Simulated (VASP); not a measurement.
Data:

```
Os
1.0
    1.37066    -2.37405     0.00000
    1.37066     2.37405     0.00000
    0.00000     0.00000     4.31688
Os
2
Direct
  0.33333   0.66667   0.25000
  0.66667   0.33333   0.75000
```

Computed with r2SCAN meta-GGA, VASP's PBE PAW potentials (set 64) (plane waves; VASP). Run with 480 eV cut-off, 18×18×10 Γ-centred mesh, first-order Methfessel-Paxton smearing of 0.10 eV, potentials Os.

Each row applies one change to this cell, which was relaxed at other settings and keeps the small stress of the first row; at a fixed cut-off the stress holds a Pulay part, so it need not integrate to ΔE exactly. Stress is in GPa, positive when the cell is compressed.

| change | ΔE (meV/atom) | σxx | σyy | σzz | largest shear component, with its sign (GPa) | largest force (eV/Å) |
|---|---|---|---|---|---|---|
| none | 0.0 | -0.66 | -0.66 | 1.38 | 0.00 | 0.000 |
| uniaxial strain of +0.5 % along z | 0.3 | -1.91 | -1.91 | -2.89 | 0.00 | 0.000 |
| uniaxial strain of -0.5 % along z | 1.6 | 0.69 | 0.69 | 5.75 | 0.00 | 0.000 |
| uniaxial strain of +1.0 % along z | 2.4 | -3.08 | -3.08 | -7.03 | 0.00 | 0.000 |
| uniaxial strain of -1.0 % along z | 5.2 | 2.15 | 2.15 | 10.16 | 0.00 | 0.000 |
| uniaxial strain of +1.5 % along z | 6.4 | -4.20 | -4.20 | -11.01 | 0.00 | 0.000 |
| uniaxial strain of -1.5 % along z | 10.7 | 3.71 | 3.71 | 14.66 | 0.00 | 0.000 |
| uniaxial strain of +2.0 % along z | 12.0 | -5.28 | -5.28 | -14.83 | 0.00 | 0.000 |
| uniaxial strain of -2.0 % along z | 18.1 | 5.34 | 5.34 | 19.34 | 0.00 | 0.000 |
| uniaxial strain of +2.5 % along z | 19.3 | -6.29 | -6.29 | -18.52 | 0.00 | 0.000 |
| uniaxial strain of -2.5 % along z | 27.7 | 6.97 | 6.97 | 24.30 | 0.00 | 0.000 |
| uniaxial strain of +3.0 % along z | 28.1 | -7.24 | -7.24 | -22.11 | 0.00 | 0.000 |
| uniaxial strain of -3.0 % along z | 39.4 | 8.62 | 8.62 | 29.55 | 0.00 | 0.000 |

Failed runs are left out, and for metals the shear rows, which the mesh's noise covers.

The compound is Os in the hcp structure.
